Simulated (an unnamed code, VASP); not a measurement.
## BeZn2Te3 in VASP and in the unnamed code

```xyz
12
Lattice="4.2363 0.0000 0.0000 -2.1181 3.6687 0.0000 0.0000 0.0000 21.0054" Properties=species:S:1:pos:R:3 pbc="T T T"
Be    0.0000    2.4458    0.0400
Be    2.1181    1.2229   10.5427
Zn    0.0000    2.4458    7.1254
Zn    0.0000    2.4458   13.9895
Zn    2.1181    1.2229    3.4868
Zn    2.1181    1.2229   17.6281
Te    0.0000    2.4458    2.5024
Te    0.0000    2.4458    9.7942
Te    0.0000    2.4458   16.6464
Te    2.1181    1.2229    6.1437
Te    2.1181    1.2229   13.0050
Te    2.1181    1.2229   20.2969
```

Alike in both runs: functional PBE; k mesh 6 × 6 × 2; occupations gaussian, width 0.02 eV; no spin polarisation.

The unnamed code relaxed the structure, and its values are those at the end. VASP's run is a single point on that final structure, the one shown.

```csv
,VASP,unnamed code
version,VASP 6.6.1,unnamed code
potentials or method,"VASP PAW PBE potentials, release 64 (Be, Zn, Te)","scalar-relativistic, plane waves, PAW"
plane-wave cutoff (eV),520,420
valence electrons in the cell,88,148
```

```csv
,VASP,unnamed code,unnamed code less VASP
gap on the k mesh at the Fermi level (eV),1.57,1.57,+0.001
least direct gap on the mesh (eV),1.57,1.57,+0.001
pressure (GPa),0.1,0.0,-0.09
rms of the force components (eV/Å),0.004,0.003,-0.0009
```

With one functional, cell and mesh, what is left measures potentials, basis and numerics. The two sets of potentials don't hold the same shells in valence.

Caveats: spin-orbit coupling is left out, which moves the levels of the heavy elements. PBE gaps usually lie below the measured ones, often by a third to a half. A k mesh can miss the band edges.

Run times:

- unnamed code: 85 s of wall time on 1 thread of an Intel Xeon 6975P-C (Granite Rapids), started by `dft run input.yaml --threads 1 --pin off --max-ram 2560MiB --backend cpu --events-out ev --progress --plain --runs-dir out`.

Each run was timed once on a shared host, so it is rough. The unnamed code's time covers its whole relaxation, of 4 steps. The unnamed code was a development build.
